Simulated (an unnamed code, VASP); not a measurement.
## NiS2 (1T-NiS2 monolayer): VASP beside the unnamed code

One calculation is typed for both programs; each brings its own data sets. How far apart do they land? Of the first pair: The structure shown is the start of the unnamed-code relaxation below; VASP solves that cell, so the two are compared at the walk's first step.

Calculated with the unnamed code; plane waves, with VASP 6.6.1 beside it; PBE with D3(BJ).

### 1. The structure

The cell holds 3 atoms: 2 S and 1 Ni. Cell: a = 3.350 Å, b = 3.350 Å, c = 35.037 Å, α = 90.0°, β = 90.0°, γ = 120.0°. Vacuum lies along c.

As a file:

```cif
data_structure
_symmetry_space_group_name_H-M 'P 1'
_symmetry_Int_Tables_number 1
_cell_length_a 3.3500
_cell_length_b 3.3500
_cell_length_c 35.0374
_cell_angle_alpha 90.000
_cell_angle_beta 90.000
_cell_angle_gamma 120.000
_cell_volume 340.53
loop_
_atom_site_label
_atom_site_type_symbol
_atom_site_fract_x
_atom_site_fract_y
_atom_site_fract_z
_atom_site_occupancy
S1 S 0.66667 0.33333 0.47093 1
S2 S 0.33333 0.66667 0.52907 1
Ni3 Ni 0.00000 0.00000 0.50000 1
```

### 2. The unnamed code: relaxation, PBE with D3(BJ)

The unnamed code runs on its default PAW (the set named soft_2) files.

The two programs are compared at the cell with which this relaxation starts, whose forces are those of its first step.

File input.yaml:

```yaml
crystal:
  lattice:
    - [3.35, 0.0, 0.0]
    - [-1.675, 2.9011851027, 0.0]
    - [0.0, 0.0, 35.0374127393]
  atoms:
    - { symbol: S, position: [0.6666666667, 0.3333333333, 0.4709251828] }
    - { symbol: Ni, position: [0.0, 0.0, 0.5] }
    - { symbol: S, position: [0.3333333333, 0.6666666667, 0.5290748172] }
  periodic: [true, true, false]
kpoints:
  mp_grid: { grid: [12, 12, 1] }
hamiltonian:
  xc: pbe
  dispersion: d3bj
scf:
  occupations: { method: fermi_dirac, width: 0.05 }
  convergence: { dr2_threshold: 1.0e-09 }
relax:
  f_tol: 0.004
  max_steps: 90
  cell: {}
output:
  write_potential: true
  write_density: true
  volumetric_format: npy
```

Started as:

```bash
$ dft run input.yaml --threads 4 --pin off --max-ram 8192MiB --backend cpu --events-out ev --progress --plain --runs-dir out
```

Numbers of over 12 decimals in the logs are rounded to 6 here.

The log of the run:

```text
Warning: relax.cell: scf.convergence.dr2_threshold = 1e-9 eV is looser than the 2.0704032981e-10 eV advised for a relaxation that steers and ends on the stress (1e-10 eV for each atom of the cell: 3, times the square of relax.cell.stress_2d_tol = 0.05 N/m over 12.0 Å (the atoms' height at the walk's start and 5 Å past either face), 4.154e-2 GPa, over a crystal's default 0.05). What an SCF threshold leaves in a stress goes as its square root, and in the free energy as the threshold itself, and one threshold admits the most on a small cell: [figures from the program's tests cut] Set scf.convergence.dr2_threshold to 2.0704032981e-10 eV or tighter. [rest of the remark cut]
Engine: dft, aarch64-unknown-linux-gnu
Pseudopotentials: kind: paw
Pseudopotential: S, paw, valence charge 6, recommended cutoff 420 eV (normal), S.paw
Pseudopotential: Ni, paw, valence charge 18, recommended cutoff 420 eV (normal), Ni.paw
Functional definition: PBE
  parameter kappa = 0.804
  parameter beta = 0.066725
  exchange = pbe_x(kappa = kappa, mu = beta*pi^2/3)
  correlation = pbe_c(beta = beta)
Crystal: 3 atoms, lattice volume = 340.528 Å³
Basis set: ecut = 420 eV, 6753 PW (Γ), exchange–correlation on 48×48×480 points (8 copies of the dense FFT grid, shifted against one another)
Bands: 19, of which v1, the nominal top of the filled ones, is band 15 counted from 1 (14 counted from 0)
Symmetry: 12 space group operations
Space group: P-3m1 (ITA 164), of the structure as read, at distance tolerance 7.0e-5 Å
k-points: 19 of 144
Non-local potential: S, projectors of the file, l = 0: 2, l = 1: 2, l = 2: 2
Non-local potential: Ni, projectors of the file, l = 0: 3, l = 1: 2, l = 2: 3, l = 3: 1
PAW form: soft (Blöchl's): semilocal exchange-correlation on the pseudo side does not see the compensation charge
PAW one-centre angular grid: S, 110 points (default); XC on 64 Gauss nodes
PAW one-centre angular grid: Ni, 590 points (default); XC on 64 Gauss nodes
Initial density: superposition of atomic densities (neutral atoms: chi_scale 0, normalization atom), corrected by the library's trained network
Initial wavefunctions: pseudopotential atomic-orbital guess
Functional: x = pbe(κ = 0.804, μ = 0.219515), c = pbe(β = 0.066725)
SCF iter   1: F=—  HF=-7644.989290 eV  |F-HF|=—  |Δ(HF+E_count)|=         —  Δρ=2.65e-3  dr2=1.68e-2  ethr=1.77e-3  ⟨swp⟩=13.8  Hψ=3288  notcnv=0
preconditioner: auto → Resta (q_TF=auto, 1.820 Å⁻¹)  ε∞=2.1  [insulator: Δε(μ)=0.510 eV  Ē_g=9.020 eV  σ=0.050 eV  W_gap=0.99  n_scr=20 (ndim 8)  ℏωp=9.4 eV  f_vac=0.827  D(μ)=0.03/eV (n_scr^D=0)  ε∞_Penn≈2.1  vacuum switching on, ρ_ref=5.9e-3 e/Å³]
SCF iter   2: F=—  HF=-7644.997308 eV  |F-HF|=—  |Δ(HF+E_count)|=   8.02e-3  Δρ=6.19e-3  dr2=1.00e-1  ethr=5.60e-5  ⟨swp⟩=3.4  Hψ=1115  notcnv=0
preconditioner: auto → LDOS  [insulator: Δε(μ)=0.420 eV  Ē_g=9.060 eV  σ=0.050 eV  W_gap=0.97  n_scr=20 (ndim 8)  ℏωp=9.4 eV  f_vac=0.828  D(μ)=0.07/eV (n_scr^D=2)  ε∞_Penn≈2.1  β→1.0]
SCF iter   3: F=—  HF=-7644.989151 eV  |F-HF|=—  |Δ(HF+E_count)|=   8.16e-3  Δρ=2.13e-3  dr2=1.17e-2  ethr=5.60e-5  ⟨swp⟩=3.2  Hψ=773  notcnv=0
SCF iter   4: F=—  HF=-7644.987910 eV  |F-HF|=—  |Δ(HF+E_count)|=   1.24e-3  Δρ=1.35e-4  dr2=4.49e-5  ethr=3.91e-5  ⟨swp⟩=2.7  Hψ=627  notcnv=0
SCF iter   5: F=—  HF=-7644.987973 eV  |F-HF|=—  |Δ(HF+E_count)|=   6.25e-5  Δρ=1.08e-4  dr2=2.32e-5  ethr=1.50e-7  ⟨swp⟩=3.4  Hψ=913  notcnv=0
SCF iter   6: F=—  HF=-7644.987964 eV  |F-HF|=—  |Δ(HF+E_count)|=   8.48e-6  Δρ=5.00e-5  dr2=4.73e-6  ethr=7.72e-8  ⟨swp⟩=2.7  Hψ=606  notcnv=0
SCF iter   7: F=—  HF=-7644.987958 eV  |F-HF|=—  |Δ(HF+E_count)|=   6.39e-6  Δρ=1.65e-5  dr2=5.14e-7  ethr=1.58e-8  ⟨swp⟩=2.5  Hψ=656  notcnv=0
SCF iter   8: F=—  HF=-7644.987928 eV  |F-HF|=—  |Δ(HF+E_count)|=   3.01e-5  Δρ=2.47e-6  dr2=1.34e-8  ethr=1.71e-9  ⟨swp⟩=3.0  Hψ=778  notcnv=0
SCF iter   9: F=-7644.987928 eV  HF=-7644.987928 eV  |F-HF|=6.80e-10  |Δ(HF+E_count)|=   3.91e-9  Δρ=1.40e-7  dr2=7.19e-11  ethr=3.33e-12  ⟨swp⟩=10.9  Hψ=3601  notcnv=0
SCF 1 converged in 9 iterations: F = -7644.987928 eV  dr2 = 7.19e-11
  greatest PAW one-centre occupation: 1.000 electrons in one spin orbital (limit 2), on the Ni atom at site 1 (counted from 0), in its partial waves of l = 1
[...]
Crystal: 3 atoms, lattice volume = 333.647 Å³
iter 1 solved again at ethr=3.86e-8 eV; its pass at ethr=3.10e-3 eV (dr2=1.16e-5 eV) is discarded
[...]
preconditioner: auto → Resta (q_TF=auto, 1.826 Å⁻¹)  ε∞=2.2  [insulator: Δε(μ)=0.525 eV  Ē_g=8.634 eV  σ=0.050 eV  W_gap=0.99  n_scr=20 (ndim 8)  ℏωp=9.5 eV  f_vac=0.820  D(μ)=0.02/eV (n_scr^D=0)  ε∞_Penn≈2.2  vacuum switching on, ρ_ref=5.4e-3 e/Å³]
[...]
SCF iter   4: F=—  HF=-7645.267994 eV  |F-HF|=—  |Δ(HF+E_count)|=   5.06e-6  Δρ=4.57e-5  dr2=4.86e-6  ethr=2.81e-8  ⟨swp⟩=1.1  Hψ=363  notcnv=0
SCF iter   5: F=—  HF=-7645.267996 eV  |F-HF|=—  |Δ(HF+E_count)|=   1.53e-6  Δρ=2.94e-6  dr2=1.34e-8  ethr=1.62e-8  ⟨swp⟩=2.4  Hψ=504  notcnv=0
SCF iter   6: F=—  HF=-7645.267960 eV  |F-HF|=—  |Δ(HF+E_count)|=   3.56e-5  Δρ=2.13e-6  dr2=6.83e-9  ethr=4.48e-11  ⟨swp⟩=3.5  Hψ=870  notcnv=0
SCF iter   7: F=-7645.267960 eV  HF=-7645.267960 eV  |F-HF|=2.27e-11  |Δ(HF+E_count)|=   2.11e-9  Δρ=2.60e-7  dr2=3.05e-10  ethr=3.33e-12  ⟨swp⟩=9.1  Hψ=3064  notcnv=0
SCF 5 converged in 7 iterations: F = -7645.267960 eV  dr2 = 3.05e-10
relax step   5: F+E_penalty+E_count = -7645.26796003 eV  Δ(F+E_penalty+E_count) = -3.404e-5 eV  max|allowed force component| = 4.585e-4 eV/Å  Δτ_max = 0.0008 Å  P = +0.009 N/m  Ω = 333.647 Å³  energy of the carried Pulay correction = +1.663e-4 eV  fix = [c, alpha, beta]  reactions: c +0.000 N/m  (7 SCF iters, accepted)
Initial wavefunctions: pseudopotential atomic-orbital guess (no wavefunctions were taken with the density)
iter 1 solved again at ethr=4.20e-7 eV; its pass at ethr=3.10e-3 eV (dr2=1.26e-4 eV) is discarded
SCF iter   1: F=—  HF=-7645.267838 eV  |F-HF|=—  |Δ(HF+E_count)|=         —  Δρ=5.74e-6  dr2=1.84e-8  ethr=4.20e-7  ⟨swp⟩=5.3  Hψ=4708  notcnv=0
eigensolver tolerance schedule: the retry pair's looser diagonalisation over-reported the residual by 6831.43 of it (diagonalisation noise at 12.40 of the residual, at the tolerance the schedule requests for it); recorded, not acted on — ethr = c·dr2/N_el stays at c = 1.0e-1
preconditioner: auto → Resta (q_TF=auto, 1.826 Å⁻¹)  ε∞=2.2  [insulator: Δε(μ)=0.526 eV  Ē_g=8.635 eV  σ=0.050 eV  W_gap=0.99  n_scr=20 (ndim 8)  ℏωp=9.5 eV  f_vac=0.821  D(μ)=0.02/eV (n_scr^D=0)  ε∞_Penn≈2.2  vacuum switching on, ρ_ref=5.4e-3 e/Å³]
SCF iter   2: F=—  HF=-7645.267835 eV  |F-HF|=—  |Δ(HF+E_count)|=   2.73e-6  Δρ=1.02e-5  dr2=2.56e-7  ethr=6.15e-11  ⟨swp⟩=5.8  Hψ=1407  notcnv=0
SCF iter   3: F=—  HF=-7645.267835 eV  |F-HF|=—  |Δ(HF+E_count)|=   1.67e-7  Δρ=2.62e-5  dr2=1.83e-6  ethr=6.15e-11  ⟨swp⟩=3.2  Hψ=818  notcnv=0  recentre
SCF iter   4: F=—  HF=-7645.267835 eV  |F-HF|=—  |Δ(HF+E_count)|=   1.75e-7  Δρ=1.09e-6  dr2=1.59e-9  ethr=6.15e-11  ⟨swp⟩=3.1  Hψ=826  notcnv=0
SCF iter   5: F=-7645.267835 eV  HF=-7645.267835 eV  |F-HF|=4.58e-10  |Δ(HF+E_count)|=  8.84e-10  Δρ=4.08e-7  dr2=1.99e-10  ethr=3.33e-12  ⟨swp⟩=15.6  Hψ=3313  notcnv=0
SCF 6 converged in 5 iterations: F = -7645.267835 eV  dr2 = 1.99e-10
relax step   6: F+E_penalty+E_count = -7645.26783495 eV  Δ(F+E_penalty+E_count) = +1.251e-4 eV  max|allowed force component| = 3.718e-4 eV/Å  Δτ_max = 0.0000 Å  P = +0.007 N/m  Ω = 333.647 Å³  fix = [c, alpha, beta]  reactions: c +0.000 N/m  stress off target by 7.18e-3 N/m on what of the cell is left free  SCF on the basis re-selected at this cell (its energy is not comparable with the rows above)  (5 SCF iters)
basis re-selected at this cell: Δ(F+E_penalty+E_count) = +1.251e-4 eV, ΔP = -0.002 N/m vs the last step (what re-selecting the basis moved, of the pressure what is left beyond the Pulay correction that the steps carried, after the strain that the cell walked since its last selection, with what the two solves' SCF thresholds leave and, on support functions, any second-order correction that the steps lacked; it is no m [...]
WARN: The output density's exchange-correlation potential varies sharply where the density is thin. Do not read a vacuum level from v_tot or v_xc, or from such a field of the output density. On a cell that repeats whose density bears no net charge and no dipole along the vacuum's axis use v_es (v_loc + v_h of the components); under efield.dipole_correction with no amplitude use v_es + v_field, which holds any externa [...]
SCF converged after 5 iterations
Free energy (F): -7645.267835 eV
Harris-Foulkes:  -7645.267835 eV  (|F-HF|=4.58e-10)
Internal energy: -7645.267553 eV  (E = F + TS)
E sigma→0 (E₀):  -7645.267694 eV
Entropy (-TS):   -0.000282 eV (-0.094 meV/atom)
Fermi energy:    -5.497309 eV
--- Per-component energies (eV) ---
  E_band       = -872.941964
  E_kinetic    = 494.131127
  E_local      = -71023.558869  (includes V_loc(G=0)·N_el)
  E_nonlocal   = 687.296128
  E_hartree    = 34889.692967
  E_xc         = -278.798686
  E_vxc        = -283.953412  (∫ρ·V_xc dr)
  E_paw        = -2825.443536  (= ΣΔE_a)
  E_vpaw       = -526.242163  (= ΣTr[D̂ρ^β])
  E_aug_tail   = 0.000544  (compensation charges beyond the density's cutoff)
  E_ewald      = 30412.136558
  E_disp       = -0.723786  (pairwise vdW)
  E_smearing   = -0.000282  (= −TS)
  E_closure    = -0.000000  (closes the sum)
  Σ components = -7645.267835   (vs F -7645.267835, Δ=0.00e0)
--- Forces (eV/Å), atoms counted from 1 ---
  atom   1  S     -0.00000000     0.00000000     0.00037176
  atom   2  Ni     0.00000000     0.00000000     0.00000000
  atom   3  S     -0.00000000     0.00000000    -0.00037176
  max |Σ_I F_I| component: 2.31e-18 eV/Å
--- 2D stress c σ (N/m, compression-positive) ---
        0.007184       0.000000       0.000000
       -0.000000       0.007184      -0.000000
        0.000000      -0.000000       0.000000
  P = ½ c Tr σ = 0.0072 N/m
--- Band table (eV; the first three rows and the last of 19) ---
  k-point 0: bands = [... 11 lower, -7.1560, -6.5891, -5.7315, -5.7315, -3.8556, -3.8556, -0.5805, -0.4342]
  k-point 1: bands = [... 11 lower, -7.2533, -6.4570, -6.0268, -5.8159, -4.2283, -3.9149, -0.4406, -0.3051]
  k-point 2: bands = [... 11 lower, -7.5422, -6.5385, -6.1652, -6.0847, -4.9498, -4.0164, -0.0728, 0.0248]
  k-point 18: bands = [... 11 lower, -8.7826, -8.0328, -7.2083, -7.2083, -4.9234, -4.9234, 1.1871, 2.8882]
  the weakly bound empty levels are not read free of the cell's end (no_gap_told)
--- Relaxed structure (5 steps of the walk, 5 accepted, 1 SCFs on fresh bases) ---
  F+E_penalty+E_count = -7645.26783495 eV   max|allowed force component| = 3.718e-4 eV/Å   (the final SCF, on the basis selected at the relaxed cell)
  cell:  # Å, volume = 333.6469 Å³
    - [3.315983, 0, 0]
    - [-1.657991, 2.871725, 0]
    - [0, 0, 35.0374127393]
  atoms:
    - { symbol: S, position: [0.666667, 0.333333, 0.466331] }
    - { symbol: Ni, position: [0, 0, 0.500000] }
    - { symbol: S, position: [0.333333, 0.666667, 0.533669] }
```

The job ended after 12 s (4 threads of Arm Neoverse V1, shared host; peak memory 0.66 GiB).

The column dr2 measures how far the density is from self-consistency, as an energy; F and HF (Harris–Foulkes) agree once it is small.

### 3. VASP: single point, PBE with D3(BJ), start cell, pair 1

The same cell, functional, mesh and smearing now go to VASP, with its own data sets.

Lines of VASP's logs that name or quote its potential files are left out.

File INCAR:

```
SYSTEM = NiS2
PREC = Accurate
ENCUT = 520
EDIFF = 1E-06
NELM = 120
ISMEAR = -1
SIGMA = 0.05
LREAL = .FALSE.
ALGO = Normal
GGA = PE
IVDW = 12
NBANDS = 17
LASPH = .TRUE.
LORBIT = 11
LWAVE = .FALSE.
LCHARG = .FALSE.
ISIF = 2
LDIPOL = .TRUE.
IDIPOL = 3
DIPOL = 0.5 0.5 0.5
LVHAR = .TRUE.
GGA_COMPAT = .FALSE.
EFERMI = MIDGAP
NELMDL = -8
```

File POSCAR:

```
NiS2
1.0
    3.3500000000      0.0000000000      0.0000000000
   -1.6750000000      2.9011850000      0.0000000000
    0.0000000000      0.0000000000     35.0374130000
S Ni
2 1
Direct
    0.6666667241      0.3333334482      0.4709251793
    0.3333332759      0.6666665518      0.5290748207
    0.0000000000      0.0000000000      0.4999999857
```

File KPOINTS:

```
Automatic mesh
0
Gamma
12 12 1
0 0 0
```

PAW data sets: S and Ni (PBE family, release 64).

Started as:

```bash
$ mpirun -np 1 vasp_std
```

The log of the run:

```text
[banner, memory and clock lines left out]
running    1 mpi-ranks, on    1 nodes
 distrk:  each k-point on    1 cores,    1 groups
 distr:  one band on    1 cores,    1 groups

 POSCAR found type information on POSCAR S Ni
 POSCAR found :  2 types and       3 ions
 LDA part: xc-table for (Slater+PW92), standard interpolation
 POSCAR, INCAR and KPOINTS ok, starting setup
 FFT: planning ... GRIDC
 FFT: planning ... GRID_SOFT
 FFT: planning ... GRID
 WAVECAR not read
 entering main loop
       N       E                     dE             d eps       ncg     rms          rms(c)
DAV:   1     0.168838977960E+03    0.16884E+03   -0.70487E+03   646   0.908E+02
DAV:   2     0.843382490576E+01   -0.16041E+03   -0.15175E+03   897   0.213E+02
DAV:   3    -0.162127739460E+02   -0.24647E+02   -0.24250E+02   810   0.899E+01
DAV:   4    -0.170435858603E+02   -0.83081E+00   -0.82923E+00   959   0.209E+01
DAV:   5    -0.170598181569E+02   -0.16232E-01   -0.16227E-01   993   0.262E+00
DAV:   6    -0.170602888901E+02   -0.47073E-03   -0.47069E-03  1001   0.376E-01
DAV:   7    -0.170603053138E+02   -0.16424E-04   -0.16423E-04  1034   0.609E-02
DAV:   8    -0.170603061718E+02   -0.85799E-06   -0.85826E-06   931   0.107E-02    0.210E+01
DAV:   9    -0.246211049492E+02   -0.75608E+01   -0.67672E+01   714   0.187E+02    0.376E+01
DAV:  10    -0.172562912867E+02    0.73648E+01   -0.93162E+00   807   0.686E+01    0.193E+01
DAV:  11    -0.144229621733E+02    0.28333E+01   -0.17275E+01   877   0.100E+02    0.788E+00
DAV:  12    -0.140949065917E+02    0.32806E+00   -0.38504E+00   862   0.333E+01    0.225E+00
DAV:  13    -0.141029176898E+02   -0.80111E-02   -0.27044E-01   749   0.408E+00    0.136E+00
DAV:  14    -0.140987272334E+02    0.41905E-02   -0.11676E-02  1098   0.151E+00    0.931E-01
[...]
DAV:  22    -0.140958697917E+02   -0.28045E-04   -0.48551E-06   854   0.305E-02    0.781E-03
DAV:  23    -0.140958888817E+02   -0.19090E-04   -0.10922E-06   693   0.814E-03    0.290E-03
DAV:  24    -0.140959033019E+02   -0.14420E-04   -0.10703E-06   690   0.649E-03    0.398E-03
DAV:  25    -0.140959088747E+02   -0.55728E-05   -0.28913E-07   752   0.586E-03    0.167E-03
DAV:  26    -0.140959140744E+02   -0.51996E-05   -0.89094E-08   638   0.303E-03    0.103E-03
DAV:  27    -0.140959171075E+02   -0.30332E-05   -0.62882E-08   698   0.393E-03    0.104E-03
DAV:  28    -0.140959188460E+02   -0.17385E-05   -0.30474E-08   639   0.729E-04    0.461E-04
DAV:  29    -0.140959192085E+02   -0.36251E-06   -0.94377E-09   719   0.148E-03
   1 F= -.14823922E+02 E0= -.14823584E+02  d E =-.675527E-03
```

(Part 1 of 2 ends here.)

[Lines on the potential files, build, host, timing and source positions are cut from VASP's logs without a mark.]

[Logs are printed without paths, hosts, clocks, repeated set-up lines and the standing remarks that a program may print on its own settings, such as how far it seeks lower states.]

[Hosts, paths, dates, database ids (printed as entryN), source tags and the programs' standing remarks are cut or masked in the printed files.]

[VASP runs that did not converge can be left out without a line of their own.]
